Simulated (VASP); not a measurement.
# BeAlO (P1) in VASP: single point with r2SCAN

Aim: the single point of BeAlO with r2SCAN.

All numbers are computed with VASP 6.6.1; they aren't measurements. Logs are shortened: lines on timing, memory, paths and dates and some standing lists are left out, and cuts for length are marked.

**1. The structure**

The typed cell holds 6 atoms: a = 3.090 Å, b = 3.075 Å, c = 6.675 Å, α = 89.12°, β = 89.43°, γ = 89.23°.

The cell was built by a generator and needn't be a form met in nature.

**2. Single point, r2SCAN**

POSCAR reads:

```
BeAlO
1.0
    3.0895996600      0.0207142200      0.0153639000
    0.0206569600      3.0743937100      0.0237259900
    0.0325540100      0.0504084700      6.6748676800
Al O Be
2 2 2
Direct
    0.0551390000      0.5374300000      0.0788080000
    0.4738310000      0.0394690000      0.9073580000
    0.0262430000      0.9546650000      0.8982780000
    0.5073820000      0.4843820000      0.0579920000
    0.9167910000      0.9648950000      0.3000340000
    0.5167980000      0.4726500000      0.6934150000
```

INCAR.step1 reads:

```
PREC = Accurate
ENCUT = 520
ISMEAR = -5
SIGMA = 0.013
LREAL = F
LASPH = T
NELM = 100
NBANDS = 20
GGA = PE
ALGO = Normal
EDIFF = 1E-4
LWAVE = T
LCHARG = F
```

INCAR.step2 reads:

```
PREC = Accurate
ENCUT = 520
EDIFF = 1E-6
ISMEAR = 0
SIGMA = 0.013
LREAL = F
LASPH = T
NELM = 100
ALGO = Normal
ISIF = 2
LWAVE = F
LCHARG = F
METAGGA = R2SCAN
LMIXTAU = T
LORBIT = 11
NBANDS = 20
ISTART = 1
```

KPOINTS reads:

```
Automatic mesh
0
Gamma
  6 6 3
  0.5 0 0
```

Potentials or basis: VASP PAW PBE potentials, release 64 (Al, O, Be).

Command:

```bash
$ cat potpaw_PBE.64/Al/POTCAR potpaw_PBE.64/O/POTCAR potpaw_PBE.64/Be/POTCAR > POTCAR
$ cp INCAR.step1 INCAR
$ mpirun -np 1 vasp_std > vasp.out
$ cp INCAR.step2 INCAR
$ mpirun -np 1 vasp_std > vasp.out
```

OUTCAR:

```text
PREC = Accurate
   ENCUT = 520
   EDIFF = 1E-6
   ISMEAR = 0
   LREAL = F
   LASPH = T
   NELM = 100
   ISIF = 2
   METAGGA = R2SCAN
   LORBIT = 11
   ISTART = 1

 ion  position               nearest neighbor table
   1  0.055  0.537  0.079-   4 1.41   4 1.71   3 1.75   5 2.03   3 2.18   2 2.30   2 2.31   5 2.32
                             2 2.61   2 2.65
   2  0.474  0.039  0.907-   3 1.41   4 1.71   3 1.72   6 1.94   4 1.97   6 2.27   1 2.30   1 2.31
                             1 2.61   1 2.65
   3  0.026  0.955  0.898-   2 1.41   2 1.72   1 1.75   1 2.18
   4  0.507  0.484  0.058-   1 1.41   1 1.71   2 1.71   2 1.97
   5  0.917  0.965  0.300-   1 2.03   1 2.32
   6  0.517  0.473  0.693-   2 1.94   2 2.27

  LATTYP: Found a triclinic cell.
 ALAT       =     3.0745546534
 B/A-ratio  =     2.9292932970
 C/A-ratio  =     1.0049284031
 COS(alpha) =     0.0018530671
 COS(beta)  =     0.0134607378
 COS(gamma) =     0.6714182440

  Lattice vectors:

 A1 = (  -0.0206569600,  -3.0743937100,  -0.0237259900)
 A2 = (  -0.0087599100,  -6.0983789500,   6.6274157000)
 A3 = (  -3.0895996600,  -0.0207142200,  -0.0153639000)

Analysis of symmetry for initial positions (statically):
=====================================================================
 Subroutine PRICEL returns:
 Original cell was already a primitive cell.

 Routine SETGRP: Setting up the symmetry group for a
 triclinic supercell.

 Subroutine GETGRP returns: Found  1 space group operations
 (whereof  1 operations were pure point group operations)
 out of a pool of  2 trial point group operations.

The static configuration has the point symmetry C_1 .

Analysis of symmetry for dynamics (positions and initial velocities):
=====================================================================
 Subroutine PRICEL returns:
 Original cell was already a primitive cell.

 Routine SETGRP: Setting up the symmetry group for a
 triclinic supercell.

 Subroutine GETGRP returns: Found  1 space group operations
 (whereof  1 operations were pure point group operations)
 out of a pool of  2 trial point group operations.

The dynamic configuration has the point symmetry C_1 .

 Subroutine INISYM returns: Found  1 space group operations
 (whereof  1 operations are pure point group operations),
 and found     1 'primitive' translations

----------------------------------------------------------------------------------------

                                     Primitive cell

  volume of cell :      63.3941

  direct lattice vectors                    reciprocal lattice vectors
     3.089599660  0.020714220  0.015363900     0.323688799 -0.002162820 -0.001562330
     0.020656960  3.074393710  0.023725990    -0.002168815  0.325300834 -0.002446088
     0.032554010  0.050408470  6.674867680    -0.000737343 -0.001151312  0.149827995

  length of vectors
     3.089707298  3.074554653  6.675137401     0.323699795  0.325317260  0.149834232

  position of ions in fractional coordinates (direct lattice)
     0.055139000  0.537430000  0.078808000
     0.473831000  0.039469000  0.907358000
     0.026243000  0.954665000  0.898278000
     0.507382000  0.484382000  0.057992000
     0.916791000  0.964895000  0.300034000
     0.516798000  0.472650000  0.693415000

  ion indices of the primitive-cell ions
   primitive index   ion index
                 1           1
                 2           2
                 3           3
                 4           4
                 5           5
                 6           6

----------------------------------------------------------------------------------------

 KPOINTS: Automatic mesh

Automatic generation of k-mesh.
 Grid dimensions read from file:
 generate k-points for:    6    6    3

 Generating k-lattice:

  Cartesian coordinates                     Fractional coordinates (reciprocal lattice)
     0.053948133 -0.000360470 -0.000260388     0.166666667  0.000000000  0.000000000
    -0.000361469  0.054216806 -0.000407681    -0.000000000  0.166666667  0.000000000
    -0.000245781 -0.000383771  0.049942665     0.000000000  0.000000000  0.333333333

  Length of vectors
     0.053949966  0.054219543  0.049944744

  Shift w.r.t. Gamma in fractional coordinates (k-lattice)
     0.500000000  0.000000000  0.000000000

 Subroutine IBZKPT returns following result:
 ===========================================

 Found     54 irreducible k-points:

 Following reciprocal coordinates:
            Coordinates               Weight
  0.083333  0.000000  0.000000      2.000000
  0.250000  0.000000  0.000000      2.000000
  0.416667  0.000000  0.000000      2.000000
  0.083333  0.166667  0.000000      2.000000
  0.250000  0.166667  0.000000      2.000000
  0.416667  0.166667  0.000000      2.000000
[... 16 lines left out ...]
 -0.250000  0.000000  0.333333      2.000000
 -0.083333  0.000000  0.333333      2.000000
 [... further k-points ...]
   k-points           NKPTS =     54   k-points in BZ     NKDIM =     54   number of bands    NBANDS=     20
   number of dos      NEDOS =    301   number of ions     NIONS =      6
   total plane-waves  NPLWV =  28800
   dimension x,y,z NGX =    24 NGY =   24 NGZ =   50
   dimension x,y,z NGXF=    48 NGYF=   48 NGZF=  100
   ions per type =               2   2   2
   NGX,Y,Z   is equivalent  to a cutoff of  12.91, 12.98, 12.45 a.u.
   NGXF,Y,Z  is equivalent  to a cutoff of  25.83, 25.95, 24.91 a.u.
 SYSTEM =  unknown system
   PREC   = accura    normal or accurate (medium, high low for compatibility)
   ISTART =      1    job   : 0-new  1-cont  2-samecut
   ICHARG =      0    charge: 1-file 2-atom 10-const
   ISPIN  =      1    spin polarized calculation?
   LNONCOLLINEAR =      F non collinear calculations
   LSORBIT =      F    spin-orbit coupling
   LASPH  =      T    aspherical Exc in radial PAW
   ENCUT  =  520.0 eV  38.22 Ry    6.18 a.u.   5.74  5.72 12.41*2*pi/ulx,y,z
   NELM   =    100;   NELMIN=  2; NELMDL=  0     # of ELM steps
   EDIFF  = 0.1E-05   stopping-criterion for ELM
   LREAL  =      F    real-space projection
   EDIFFG = 0.1E-04   stopping-criterion for IOM
   NSW    =      0    number of steps for IOM
   IBRION =     -1    ionic relax: 0-MD 1-quasi-New 2-CG
   NFREE  =      0    steps in history (QN), initial steepest desc. (CG)
   ISIF   =      2    stress and relaxation
   ISYM   =      2    0-nonsym 1-usesym 2-fastsym
   POTIM  = 0.5000    time-step for ionic-motion
   TEBEG  =    0.0;   TEEND  =   0.0 temperature during run
   PSTRESS=    0.0 pullay stress
   NELECT =      22.0000    total number of electrons
   NUPDOWN=      -1.0000    fix difference up-down
   EMIN   =  10.00;   EMAX   =-10.00  energy-range for DOS
   EFERMI =   0.00;   METHOD = LEGACY
   ISMEAR =     0;   SIGMA  =   0.01  broadening in eV -4-tet -1-fermi 0-gaus
   EFERMI_NEDOS =   21; number of points for ismear=-14 and -15
   IALGO  =     38    algorithm
   IMIX   =      4    mixing-type and parameters
     AMIX     =   0.40;   BMIX     =  1.00
     AMIX_MAG =   1.60;   BMIX_MAG =  1.00
  volume/ion in A,a.u.               =      10.57        71.30
  Fermi-wavevector in a.u.,A,eV,Ry     =   1.150445  2.174027 18.007645  1.323525
  Thomas-Fermi vector in A             =   2.287109
   LORBIT       =     11    0 simple, 1 ext, 2 COOP (PROOUT), +10 PAW based schemes
   METAGGA = R2SCAN    functional components
   LHFCALC =     F    Hartree Fock is set to
   AEXX    =    0.0000 exact exchange contribution
   IVDW    =     0    specifies the selected vdW correction
   LEPSILON=     F    determine dielectric tensor
   LRPA    =     F    only Hartree local field effects (RPA)
 non-spin polarized calculation
 Gauss-broadening in eV      SIGMA  =   0.01
  energy-cutoff  :      520.00
  volume of cell :       63.39
 maximum number of plane-waves:      1724
   NGX = 11   NGY = 11   NGZ = 25

 number of electron      21.9999997 magnetization

 Free energy of the ion-electron system (eV)
  ---------------------------------------------------
  ext. energy  EPLUGINS =         0.00000000
  ---------------------------------------------------
  free energy    TOTEN  =       -27.41225896 eV

  energy without entropy =      -27.41193464  energy(sigma->0) =      -27.41209680

 E-fermi :   7.3037     XC(G=0): -10.6304

 val. band max:        7.3028199722   @ k =   0.2500   0.3333   0.0000
 cond. band min:       7.3050540012   @ k =   0.0833  -0.1667   0.3333
 fundamental gap:      0.0022340290
 Fermi energy:         7.3036804080

 k-point     1 :       0.0833    0.0000    0.0000
  band No.  band energies     occupation
      1     -19.8947      2.00000
      2     -16.9354      2.00000
      3      -4.6796      2.00000
      4      -3.7648      2.00000
      5      -3.3908      2.00000
      6      -2.0553      2.00000
[... 12 lines left out ...]
     19      17.9000      0.00000
     20      18.5546      0.00000

 k-point     2 :       0.2500    0.0000    0.0000
  band No.  band energies     occupation
      1     -19.4353      2.00000
      2     -17.1370      2.00000
      3      -5.4152      2.00000
      4      -3.4321      2.00000
      5      -3.1088      2.00000
      6      -2.2409      2.00000
[... 12 lines left out ...]
     19      17.8405      0.00000
     20      18.6046      0.00000
[... 465 lines left out ...]
      3      -5.4260      2.00000
      4      -3.4355      2.00000
      5      -3.1118      2.00000
      6      -2.2603      2.00000
[... 12 lines left out ...]
     19      17.0007      0.00000
     20      18.4725      0.00000

 k-point    24 :      -0.0833    0.0000    0.3333
  band No.  band energies     occupation
      1     -19.8946      2.00000
      2     -16.9356      2.00000
      3      -4.6927      2.00000
      4      -3.7739      2.00000
      5      -3.4211      2.00000
      6      -2.0024      2.00000
[... 12 lines left out ...]
     19      17.3156      0.00000
     20      18.0665      0.00000

 [... further k-points ...]

------------------------ aborting loop because EDIFF is reached ----------------------------------------

  FORCE on cell =-STRESS in cart. coord.  units (eV):
  Direction    XX          YY          ZZ          XY          YZ          ZX
  --------------------------------------------------------------------------------------
  -------------------------------------------------------------------------------------
  Total       69.6274012     18.0616166     26.9116309      0.9882666     -0.2097899     -3.9993336
  in kB     1759.7120494    456.4760980    680.1448917     24.9767277     -5.3020765   -101.0762338
  external PRESSURE =     965.4443464 kB  Pullay stress =       0.0000000 kB

 VOLUME and BASIS-vectors are now :
 -----------------------------------------------------------------------------
  energy-cutoff  :      520.00
  volume of cell :       63.39
      direct lattice vectors                 reciprocal lattice vectors
     3.089599660  0.020714220  0.015363900     0.323688799 -0.002162820 -0.001562330
     0.020656960  3.074393710  0.023725990    -0.002168815  0.325300834 -0.002446088
     0.032554010  0.050408470  6.674867680    -0.000737343 -0.001151312  0.149827995

 POSITION                                       TOTAL-FORCE (eV/Angst)
 -----------------------------------------------------------------------------------
      0.18402      1.65739      0.53963       -16.552183     -0.323948      5.934461
      1.49430      0.17690      6.06471        16.779146     -0.632464     -2.017990
      0.13004      2.98084      6.01894       -15.810462     -1.829991     -0.185381
      1.57950      1.50261      0.40638        15.575178     -0.741611     -1.271687
      2.86222      3.00058      2.03967        -0.604397      1.401375      5.817401
      1.62904      1.49877      4.64761         0.612718      2.126639     -8.276805
 -----------------------------------------------------------------------------------
    total drift:                               -0.002759      0.004643     -0.001956

  FREE ENERGIE OF THE ION-ELECTRON SYSTEM (eV)
  ---------------------------------------------------
  free  energy   TOTEN  =       -27.4122589592 eV

  energy  without entropy=      -27.4119346365  energy(sigma->0) =      -27.41209680

 total charge

# of ion       s       p       d       tot
------------------------------------------
    1        0.457   0.714   0.000   1.171
    2        0.465   0.736   0.000   1.201
    3        1.627   3.875   0.000   5.503
    4        1.628   3.920   0.000   5.547
    5        0.536   0.469   0.000   1.005
    6        0.613   0.442   0.000   1.055
--------------------------------------------------
tot          5.326  10.157   0.000  15.483
```

Wall time 1.9 min (1 thread of AMD EPYC 9R45 (Zen 5), shared host); peak memory 0.17 GiB.

What came out:

| Property | Result |
| --- | --- |
| Free energy | -27.4123 eV |
| Pressure | 96.5 GPa |
| Largest force | 17.587 eV/Å |
| Band gap on the k mesh | none (metal or under the smearing width) |
| Valence electrons inside the program's atomic spheres | Al 1.17, 1.20; O 5.50, 5.55; Be 1.00, 1.05 |

Forces in eV/Å, atoms in the order of the input:
```
Al  -16.552  -0.324   5.934
Al   16.779  -0.632  -2.018
O   -15.810  -1.830  -0.185
O    15.575  -0.742  -1.272
Be   -0.604   1.401   5.817
Be    0.613   2.127  -8.277
```

Stress tensor (GPa, compression positive):
```
175.97   2.50 -10.11
  2.50  45.65  -0.53
-10.11  -0.53  68.01
```

Caveat: the pressure on the cell as given is tens of GPa; the PAW data sets were made with another functional, which shifts forces and pressure a little; tetrahedron occupations give inexact forces and stress in metals.
